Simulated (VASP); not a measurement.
# ScCu3 (Fm-3m) in VASP: further runs

ScCu3 is run at these levels: PBEsol; tasks: single point.

All numbers are computed with VASP 6.6.1; they aren't measurements. Logs are shortened: lines on timing, memory, paths and dates and some standing lists are left out, and cuts for length are marked.

**1. The cell of the first run**

Symmetry: Fm-3m, No. 225, cubic system. The conventional cell has a = 6.051 Å, b = 6.051 Å, c = 6.051 Å, α = 90.00°, β = 90.00°, γ = 90.00°. Within 3.5 Å of Sc (site symmetry m-3m) lie 14 Cu at 2.62 to 3.03 Å. Within 3.5 Å of Cu (site symmetry m-3m) lie 8 Cu at 2.62 Å and 6 Sc at 3.03 Å. Cu (site symmetry -43m) has 4 Sc at 2.62 Å and 10 Cu at 2.62 to 3.03 Å within 3.5 Å.

**2. Single point, PBEsol**

Contents of INCAR:

```
SYSTEM = ScCu3
PREC = Accurate
ENCUT = 600
EDIFF = 1E-6
ISMEAR = -1
SIGMA = 0.1
LREAL = .False.
LASPH = .True.
NELM = 120
ALGO = Normal
ISIF = 2
LWAVE = .False.
LCHARG = .False.
GGA = PS
NBANDS = 30
GGA_COMPAT = .False.
```

Contents of KPOINTS:

```
regular mesh
0
Gamma
  6 6 6
  0 0 0
```

Contents of POSCAR:

```
ScCu3
1.0
    0.0000000000      3.0254715733      3.0254715733
    3.0254715733      0.0000000000      3.0254715733
    3.0254715733      3.0254715733      0.0000000000
Sc Cu
1 3
Direct
    0.0000000000      0.0000000000      0.0000000000
    0.5000000000      0.5000000000      0.5000000000
    0.2500000000      0.2500000000      0.2500000000
    0.7500000000      0.7500000000      0.7500000000
```

Potentials or basis: VASP PAW PBE potentials, release 64 (Sc_sv, Cu).

Run with:

```console
$ cat potpaw_PBE.64/Sc_sv/POTCAR potpaw_PBE.64/Cu/POTCAR > POTCAR
$ mpirun -np 1 vasp_std > vasp.out
```

OUTCAR:

```text
SYSTEM = ScCu3
   PREC = Accurate
   ENCUT = 600
   EDIFF = 1E-6
   ISMEAR = -1
   LREAL = .False.
   LASPH = .True.
   NELM = 120
   ISIF = 2
   GGA = PS

 ion  position               nearest neighbor table
   1  0.000  0.000  0.000-   4 2.62   4 2.62   4 2.62   3 2.62   4 2.62   3 2.62   3 2.62   3 2.62
                             2 3.03   2 3.03   2 3.03   2 3.03   2 3.03   2 3.03
   2  0.500  0.500  0.500-   3 2.62   3 2.62   3 2.62   3 2.62   4 2.62   4 2.62   4 2.62   4 2.62
                             1 3.03   1 3.03   1 3.03   1 3.03   1 3.03   1 3.03
   3  0.250  0.250  0.250-   1 2.62   1 2.62   1 2.62   1 2.62   2 2.62   2 2.62   2 2.62   2 2.62

   4  0.750  0.750  0.750-   2 2.62   2 2.62   2 2.62   1 2.62   2 2.62   1 2.62   1 2.62   1 2.62

  LATTYP: Found a face centered cubic cell.
 ALAT       =     6.0509431466

  Lattice vectors:

 A1 = (   0.0000000000,   3.0254715733,   3.0254715733)
 A2 = (   3.0254715733,   0.0000000000,   3.0254715733)
 A3 = (   3.0254715733,   3.0254715733,   0.0000000000)

Analysis of symmetry for initial positions (statically):
=====================================================================
 Subroutine PRICEL returns:
 Original cell was already a primitive cell.

 Routine SETGRP: Setting up the symmetry group for a
 face centered cubic supercell.

 Subroutine GETGRP returns: Found 48 space group operations
 (whereof 48 operations were pure point group operations)
 out of a pool of 48 trial point group operations.

The static configuration has the point symmetry O_h .

Analysis of symmetry for dynamics (positions and initial velocities):
=====================================================================
 Subroutine PRICEL returns:
 Original cell was already a primitive cell.

 Routine SETGRP: Setting up the symmetry group for a
 face centered cubic supercell.

 Subroutine GETGRP returns: Found 48 space group operations
 (whereof 48 operations were pure point group operations)
 out of a pool of 48 trial point group operations.

The dynamic configuration has the point symmetry O_h .

 Subroutine INISYM returns: Found 48 space group operations
 (whereof 48 operations are pure point group operations),
 and found     1 'primitive' translations

----------------------------------------------------------------------------------------

                                     Primitive cell

  volume of cell :      55.3872

  direct lattice vectors                    reciprocal lattice vectors
     0.000000000  3.025471573  3.025471573    -0.165263493  0.165263493  0.165263493
     3.025471573  0.000000000  3.025471573     0.165263493 -0.165263493  0.165263493
     3.025471573  3.025471573  0.000000000     0.165263493  0.165263493 -0.165263493

  length of vectors
     4.278662932  4.278662932  4.278662932     0.286244766  0.286244766  0.286244766

  position of ions in fractional coordinates (direct lattice)
     0.000000000  0.000000000  0.000000000
     0.500000000  0.500000000  0.500000000
     0.250000000  0.250000000  0.250000000
     0.750000000  0.750000000  0.750000000

  ion indices of the primitive-cell ions
   primitive index   ion index
                 1           1
                 2           2
                 3           3
                 4           4

----------------------------------------------------------------------------------------

 KPOINTS: regular mesh

Automatic generation of k-mesh.
 Grid dimensions read from file:
 generate k-points for:    6    6    6

 Generating k-lattice:

  Cartesian coordinates                     Fractional coordinates (reciprocal lattice)
    -0.027543915  0.027543915  0.027543915     0.166666667  0.000000000  0.000000000
     0.027543915 -0.027543915  0.027543915     0.000000000  0.166666667  0.000000000
     0.027543915  0.027543915 -0.027543915     0.000000000  0.000000000  0.166666667

  Length of vectors
     0.047707461  0.047707461  0.047707461

  Shift w.r.t. Gamma in fractional coordinates (k-lattice)
     0.000000000  0.000000000  0.000000000

 Subroutine IBZKPT returns following result:
 ===========================================

 Found     16 irreducible k-points:

 Following reciprocal coordinates:
            Coordinates               Weight
  0.000000  0.000000  0.000000      1.000000
  0.166667  0.000000  0.000000      8.000000
  0.333333  0.000000  0.000000      8.000000
  0.500000  0.000000  0.000000      4.000000
  0.166667  0.166667  0.000000      6.000000
  0.333333  0.166667  0.000000     24.000000
[... 8 lines left out ...]
 -0.333333  0.333333  0.166667     24.000000
 -0.333333  0.500000  0.166667     12.000000
   k-points           NKPTS =     16   k-points in BZ     NKDIM =     16   number of bands    NBANDS=     30
   number of dos      NEDOS =    301   number of ions     NIONS =      4
   total plane-waves  NPLWV =  46656
   dimension x,y,z NGX =    36 NGY =   36 NGZ =   36
   dimension x,y,z NGXF=    72 NGYF=   72 NGZF=   72
   ions per type =               1   3
   NGX,Y,Z   is equivalent  to a cutoff of  13.99, 13.99, 13.99 a.u.
   NGXF,Y,Z  is equivalent  to a cutoff of  27.98, 27.98, 27.98 a.u.
 SYSTEM =  ScCu3
   PREC   = accura    normal or accurate (medium, high low for compatibility)
   ISTART =      0    job   : 0-new  1-cont  2-samecut
   ICHARG =      2    charge: 1-file 2-atom 10-const
   ISPIN  =      1    spin polarized calculation?
   LNONCOLLINEAR =      F non collinear calculations
   LSORBIT =      F    spin-orbit coupling
   LASPH  =      T    aspherical Exc in radial PAW
   ENCUT  =  600.0 eV  44.10 Ry    6.64 a.u.   8.55  8.55  8.55*2*pi/ulx,y,z
   NELM   =    120;   NELMIN=  2; NELMDL= -5     # of ELM steps
   EDIFF  = 0.1E-05   stopping-criterion for ELM
   LREAL  =      F    real-space projection
   EDIFFG = 0.1E-04   stopping-criterion for IOM
   NSW    =      0    number of steps for IOM
   IBRION =     -1    ionic relax: 0-MD 1-quasi-New 2-CG
   NFREE  =      0    steps in history (QN), initial steepest desc. (CG)
   ISIF   =      2    stress and relaxation
   ISYM   =      2    0-nonsym 1-usesym 2-fastsym
   POTIM  = 0.5000    time-step for ionic-motion
   TEBEG  =    0.0;   TEEND  =   0.0 temperature during run
   PSTRESS=    0.0 pullay stress
   NELECT =      44.0000    total number of electrons
   NUPDOWN=      -1.0000    fix difference up-down
   EMIN   =  10.00;   EMAX   =-10.00  energy-range for DOS
   EFERMI =   0.00;   METHOD = LEGACY
   ISMEAR =    -1;   SIGMA  =   0.10  broadening in eV -4-tet -1-fermi 0-gaus
   EFERMI_NEDOS =   21; number of points for ismear=-14 and -15
   IALGO  =     38    algorithm
   IMIX   =      4    mixing-type and parameters
     AMIX     =   0.40;   BMIX     =  1.00
     AMIX_MAG =   1.60;   BMIX_MAG =  1.00
  volume/ion in A,a.u.               =      13.85        93.44
  Fermi-wavevector in a.u.,A,eV,Ry     =   1.516198  2.865199 31.277849  2.298857
  Thomas-Fermi vector in A             =   2.625620
   LORBIT       =      0    0 simple, 1 ext, 2 COOP (PROOUT), +10 PAW based schemes
   GGA     = PS    functional components
   LHFCALC =     F    Hartree Fock is set to
   AEXX    =    0.0000 exact exchange contribution
   IVDW    =     0    specifies the selected vdW correction
   LEPSILON=     F    determine dielectric tensor
   LRPA    =     F    only Hartree local field effects (RPA)
 non-spin polarized calculation
  energy-cutoff  :      600.00
  volume of cell :       55.39
 maximum number of plane-waves:      1873
 NGX is ok and might be reduce to    36
   NGX = 17   NGY = 17   NGZ = 17

 number of electron      44.0000014 magnetization

 Free energy of the ion-electron system (eV)
  ---------------------------------------------------
  ext. energy  EPLUGINS =         0.00000000
  ---------------------------------------------------
  free energy    TOTEN  =       -20.14422161 eV

  energy without entropy =      -20.06053596  energy(sigma->0) =      -20.10237878

 E-fermi :   6.5543     XC(G=0): -12.2105

 val. band max:        6.4974733740   @ k =   0.5000   0.5000   0.0000
 cond. band min:       6.5710977655   @ k =   0.5000   0.3333   0.0000
 fundamental gap:      0.0736243915
 Fermi energy:         6.5543216035

 k-point     1 :       0.0000    0.0000    0.0000
  band No.  band energies     occupation
      1     -42.4940      2.00000
      2     -21.2595      2.00000
      3     -21.2595      2.00000
      4     -21.2595      2.00000
      5      -1.6802      2.00000
      6       2.2041      2.00000
[... 22 lines left out ...]
     29      12.2399      0.00000
     30      15.0305      0.00000

 k-point     2 :       0.1667    0.0000    0.0000
  band No.  band energies     occupation
      1     -42.4935      2.00000
      2     -21.2674      2.00000
      3     -21.2605      2.00000
      4     -21.2605      2.00000
      5      -1.3008      2.00000
      6       2.3152      2.00000
[... 22 lines left out ...]
     29      12.7276      0.00000
     30      13.7964      0.00000

 k-point     3 :       0.3333    0.0000    0.0000
  band No.  band energies     occupation
      1     -42.4925      2.00000
      2     -21.2830      2.00000
      3     -21.2625      2.00000
      4     -21.2625      2.00000
      5      -0.2416      2.00000
      6       2.6007      2.00000
[... 22 lines left out ...]
     29      12.4640      0.00000
     30      13.6251      0.00000

 k-point     4 :       0.5000    0.0000    0.0000
  band No.  band energies     occupation
      1     -42.4920      2.00000
      2     -21.2907      2.00000
      3     -21.2635      2.00000
      4     -21.2635      2.00000
      5       1.0505      2.00000
      6       1.5221      2.00000
[... 352 lines left out ...]
     29      13.5266      0.00000
     30      14.0106      0.00000

 k-point    15 :      -0.3333    0.3333    0.1667
  band No.  band energies     occupation
      1     -42.4915      2.00000
      2     -21.2833      2.00000
      3     -21.2755      2.00000
      4     -21.2672      2.00000
      5       1.4264      2.00000
      6       1.8244      2.00000
[... 22 lines left out ...]
     29      13.4181      0.00000
     30      14.8480      0.00000

 k-point    16 :      -0.3333    0.5000    0.1667
  band No.  band energies     occupation
      1     -42.4913      2.00000
      2     -21.2848      2.00000
      3     -21.2743      2.00000
      4     -21.2695      2.00000
      5       1.7119      2.00000
      6       1.8884      2.00000
[... 22 lines left out ...]
     29      13.8893      0.00000
     30      14.1773      0.00000

------------------------ aborting loop because EDIFF is reached ----------------------------------------

  FORCE on cell =-STRESS in cart. coord.  units (eV):
  Direction    XX          YY          ZZ          XY          YZ          ZX
  --------------------------------------------------------------------------------------
  -------------------------------------------------------------------------------------
  Total       -0.3695574     -0.3695574     -0.3695574     -0.0000000      0.0000000      0.0000000
  in kB      -10.6901365    -10.6901365    -10.6901365     -0.0000000      0.0000000      0.0000000
  external PRESSURE =     -10.6901365 kB  Pullay stress =       0.0000000 kB

 VOLUME and BASIS-vectors are now :
 -----------------------------------------------------------------------------
  energy-cutoff  :      600.00
  volume of cell :       55.39
      direct lattice vectors                 reciprocal lattice vectors
     0.000000000  3.025471573  3.025471573    -0.165263493  0.165263493  0.165263493
     3.025471573  0.000000000  3.025471573     0.165263493 -0.165263493  0.165263493
     3.025471573  3.025471573  0.000000000     0.165263493  0.165263493 -0.165263493

 POSITION                                       TOTAL-FORCE (eV/Angst)
 -----------------------------------------------------------------------------------
      0.00000      0.00000      0.00000         0.000000      0.000000      0.000000
      3.02547      3.02547      3.02547         0.000000      0.000000      0.000000
      1.51274      1.51274      1.51274        -0.000000     -0.000000     -0.000000
      4.53821      4.53821      4.53821         0.000000      0.000000      0.000000
 -----------------------------------------------------------------------------------
    total drift:                                0.000000      0.000000      0.000000

  FREE ENERGIE OF THE ION-ELECTRON SYSTEM (eV)
  ---------------------------------------------------
  free  energy   TOTEN  =       -20.1442216101 eV

  energy  without entropy=      -20.0605359590  energy(sigma->0) =      -20.10237878
```

Run time: 85 s. Hardware: 1 thread of Intel Xeon 8259CL, shared host; peak memory 0.21 GiB.

Results:

```yaml
Free_energy: -20.1442 eV
Pressure: -1.1 GPa
Band_gap_on_the_k_mesh: zero (bands 22 and 23 overlap by 1.76 eV)
```

Levels at points of the mesh, in eV from the Fermi level:
```
           k point  band 18  band 19  band 20  band 21  band 22  band 23  band 24  band 25  band 26  band 27
(0.00, 0.00, 0.00)    -2.47    -2.34    -2.34     0.69     0.69     0.69     2.64     2.64     5.20     5.69
(0.50, 0.00, 0.00)    -2.42    -2.25    -2.25    -1.87     0.31     0.31     2.41     2.45     2.45     4.84
(0.50, 0.50, 0.00)    -2.32    -2.32    -1.97    -1.79    -0.08    -0.06    -0.06     2.50     2.50     2.51
```

Caveat: the PAW data sets were made with another functional, which shifts forces and pressure a little.

**3. Single point, PBEsol**

This run uses another cell than the first one, of 13.44 Å³/atom.

Contents of INCAR:

```
ALGO = Normal
EDIFF = 1E-6
ENCUT = 600
GGA = PS
GGA_COMPAT = F
ISIF = 2
ISMEAR = -1
LASPH = T
LCHARG = F
LREAL = F
LWAVE = F
NBANDS = 30
NELM = 120
PREC = Accurate
SIGMA = 0.1
```

Contents of KPOINTS:

```
k-points
0
Gamma
  7 7 7
```

Contents of POSCAR:

```
ScCu3
1.0
    0.0000000000      2.9953653813      2.9953653813
    2.9953653813      0.0000000000      2.9953653813
    2.9953653813      2.9953653813      0.0000000000
Sc Cu
1 3
Direct
    0.0000000000      0.0000000000      0.0000000000
    0.5000000000      0.5000000000      0.5000000000
    0.2500000000      0.2500000000      0.2500000000
    0.7500000000      0.7500000000      0.7500000000
```

Potentials or basis: VASP PAW PBE potentials, release 64 (Sc_sv, Cu).

Run with:

```console
$ cat potpaw_PBE.64/Sc_sv/POTCAR potpaw_PBE.64/Cu/POTCAR > POTCAR
$ mpirun -np 1 vasp_std > vasp.out
```

Wall time 97 s (1 thread of Intel Xeon 8259CL, shared host); peak memory 0.22 GiB.

Results (log left out):

| Item | Value |
| --- | --- |
| Free energy | -20.1391 eV |
| Pressure | 2.7 GPa |
| Band gap on the k mesh | zero (bands 22 and 23 overlap by 1.37 eV) |

Levels at points of the mesh, in eV from the Fermi level:
| k point | band 19 | band 20 | band 21 | band 22 | band 23 | band 24 | band 25 | band 26 |
| --- | --- | --- | --- | --- | --- | --- | --- | --- |
| (0.00, 0.00, 0.00) | -2.38 | -2.38 | 0.71 | 0.71 | 0.71 | 2.72 | 2.72 | 5.41 |

Caveat: the PAW data sets were made with another functional, which shifts forces and pressure a little.

**4. Single point, PBEsol**

This run uses another cell than the first one, of 13.64 Å³/atom.

Contents of INCAR:

```
  PREC = Accurate
  ENCUT = 600
  EDIFF = 1E-6
  ISMEAR = -1
  SIGMA = 0.1
  LREAL = F
  LASPH = T
  NELM = 120
  ALGO = Normal
  ISIF = 2
  LWAVE = F
  LCHARG = F
  GGA = PS
  NBANDS = 30
  GGA_COMPAT = F
```

Contents of KPOINTS:

```
regular mesh
0
Gamma
  7 7 7
```

Contents of POSCAR:

```
ScCu3
1.0
    0.0000000000      3.0104937459      3.0104937459
    3.0104937459      0.0000000000      3.0104937459
    3.0104937459      3.0104937459      0.0000000000
Sc Cu
1 3
Direct
    0.0000000000      0.0000000000      0.0000000000
    0.5000000000      0.5000000000      0.5000000000
    0.2500000000      0.2500000000      0.2500000000
    0.7500000000      0.7500000000      0.7500000000
```

Run with:

```console
$ cat potpaw_PBE.64/Sc_sv/POTCAR potpaw_PBE.64/Cu/POTCAR > POTCAR
$ mpirun -np 1 vasp_std > vasp.out
```

Run time: 93 s. Hardware: 1 thread of Intel Xeon 8259CL, shared host; peak memory 0.22 GiB.

It converged, with:

* Free energy: -20.1490 eV
* Pressure: 0.7 GPa
* Band gap on the k mesh: zero (bands 22 and 23 overlap by 1.35 eV)

Levels at points of the mesh, in eV from the Fermi level:
```csv
k point,band 18,band 19,band 20,band 21,band 22,band 23,band 24,band 25,band 26,band 27
"(0.00, 0.00, 0.00)",-2.50,-2.36,-2.36,0.70,0.70,0.70,2.68,2.68,5.30,5.74
```

Caveat: the PAW data sets were made with another functional, which shifts forces and pressure a little.

**5. The runs side by side**

```csv
cell,k mesh,gap on the mesh (eV),pressure (GPa)
"a = 4.279 Å, angles 60.0°, 4 atoms",6 × 6 × 6,none,-1.1
"a = 4.236 Å, angles 60.0°, 4 atoms",7 × 7 × 7,none,2.7
"a = 4.257 Å, angles 60.0°, 4 atoms",7 × 7 × 7,none,0.7
```

Alike in all rows: task single point; level PBEsol; potentials or basis VASP PAW PBE potentials, release 64 (Sc_sv, Cu); no spin polarisation; cutoff (eV) 600; smearing fermi-dirac 0.1 eV.

Caveats: the PAW data sets were made with another functional, which shifts forces and pressure a little.

Total energies depend on the potentials used, so only differences within one code and one set of settings carry meaning.

The gap in the log of VASP goes by the Fermi energy; the results here count the filled bands.